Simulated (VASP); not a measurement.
Method: PBE GGA, VASP's PBE PAW potentials (set 64) (plane waves; VASP 6.6.1).

Input for VASP

### INCAR
```
! general
SYSTEM  = Cr
PREC    = Accurate
ENCUT   = 480
LREAL   = .False.
LASPH   = .True.

! electronic loop
EDIFF   = 1E-7
NELM    = 100
ALGO    = Normal
LMAXMIX = 4

! smearing
ISMEAR  = 1
SIGMA   = 0.1

! functional
GGA     = PE

! spin
ISPIN   = 2
MAGMOM  = 1.0 -1.0

! ions
IBRION  = 2
NSW     = 30
ISIF    = 2
EDIFFG  = -0.01

! output
LWAVE   = .False.
LCHARG  = .False.
LORBIT  = 10
```

POSCAR:
```
Cr
1.0
  2.8573166595   0.0000000000   0.0571463332
  0.0000000000   2.8573166595   0.0000000000
  0.0571463332   0.0000000000   2.8573166595
Cr
2
Cart
  0.0000000000   0.0000000000   0.0000000000
  1.4572314963   1.4286583297   1.4572314963
```

### KPOINTS
```
Automatic mesh
0
Gamma
12 12 12
0 0 0
```

POTCAR, in this order: Cr_pv (PBE.64 set). Program: vasp_std.

What VASP printed:

OSZICAR:
```
       N       E                     dE             d eps       ncg     rms          rms(c)
DAV:   1     0.222130335504E+03    0.22213E+03   -0.13839E+04 19304   0.174E+03
DAV:   2    -0.142492808454E+02   -0.23638E+03   -0.23465E+03 20296   0.488E+02
DAV:   3    -0.221481823433E+02   -0.78989E+01   -0.78443E+01 24984   0.101E+02
DAV:   4    -0.222574238471E+02   -0.10924E+00   -0.10919E+00 22912   0.121E+01
DAV:   5    -0.222601605203E+02   -0.27367E-02   -0.27366E-02 26816   0.149E+00    0.184E+01
DAV:   6    -0.190556351967E+02    0.32045E+01   -0.19172E+01 20624   0.527E+01    0.400E+00
DAV:   7    -0.190509445207E+02    0.46907E-02   -0.23408E-01 21376   0.692E+00    0.240E+00
DAV:   8    -0.190458709367E+02    0.50736E-02   -0.28042E-02 26376   0.156E+00    0.120E+00
DAV:   9    -0.190432386495E+02    0.26323E-02   -0.75191E-02 23720   0.203E+00    0.448E-01
DAV:  10    -0.190446580198E+02   -0.14194E-02   -0.43250E-03 28176   0.552E-01    0.346E-01
DAV:  11    -0.190484445459E+02   -0.37865E-02   -0.10168E-01 25632   0.199E+00    0.227E-01
DAV:  12    -0.190488710805E+02   -0.42653E-03   -0.57688E-03 23472   0.575E-01    0.100E-01
DAV:  13    -0.190489433742E+02   -0.72294E-04   -0.59763E-04 25096   0.210E-01    0.629E-02
DAV:  14    -0.190489955924E+02   -0.52218E-04   -0.59196E-04 24616   0.138E-01    0.317E-02
DAV:  15    -0.190490104137E+02   -0.14821E-04   -0.90107E-04 24944   0.178E-01    0.485E-03
DAV:  16    -0.190490113940E+02   -0.98033E-06   -0.11755E-05 20384   0.430E-02    0.393E-03
DAV:  17    -0.190490111847E+02    0.20932E-06   -0.59241E-06 26512   0.186E-02    0.482E-03
DAV:  18    -0.190490112179E+02   -0.33253E-07   -0.10990E-07 11856   0.434E-03
   1 F= -.19049011E+02 E0= -.19049068E+02  d E =-.190490E+02  mag=     0.0000
```

OUTCAR:
```
------------------------ aborting loop because EDIFF is reached ----------------------------------------
  FORCE on cell =-STRESS in cart. coord.  units (eV):
  Direction    XX          YY          ZZ          XY          YZ          ZX
  --------------------------------------------------------------------------------------
  Total        0.2044621      0.2277027      0.2044621      0.0000000      0.0000000     -0.5734418
  in kB       14.0482424     15.6450692     14.0482424      0.0000000      0.0000000    -39.4002118
  external PRESSURE =      14.5805180 kB  Pullay stress =       0.0000000 kB
  volume of cell :       23.32
      direct lattice vectors                 reciprocal lattice vectors
     2.857316659  0.000000000  0.057146333     0.350118758  0.000000000 -0.007002375
     0.000000000  2.857316659  0.000000000     0.000000000  0.349978711  0.000000000
     0.057146333  0.000000000  2.857316659    -0.007002375  0.000000000  0.350118758
 POSITION                                       TOTAL-FORCE (eV/Angst)
 -----------------------------------------------------------------------------------
      0.00000      0.00000      0.00000        -0.000000      0.000000      0.000000
      1.45723      1.42866      1.45723         0.000000     -0.000000     -0.000000
 -----------------------------------------------------------------------------------
    total drift:                               -0.000000      0.000000      0.000000
  FREE ENERGIE OF THE ION-ELECTRON SYSTEM (eV)
  ---------------------------------------------------
  free  energy   TOTEN  =       -19.0490112179 eV

  energy  without entropy=      -19.0491802518  energy(sigma->0) =      -19.04906756

 total charge

# of ion       s       p       d       tot
------------------------------------------
    1        0.437   6.399   4.207  11.043
    2        0.437   6.399   4.207  11.043
--------------------------------------------------
tot          0.874  12.797   8.415  22.086

 magnetization (x)

# of ion       s       p       d       tot
------------------------------------------
    1        0.013   0.008   1.028   1.049
    2       -0.013  -0.008  -1.028  -1.049
--------------------------------------------------
tot          0.000   0.000   0.000   0.000

 reached required accuracy - stopping structural energy minimisation
```
(Selected blocks of OUTCAR.)

The compound is Cr in the bcc, AFM order structure. This cell was strained or had an atom moved on purpose.
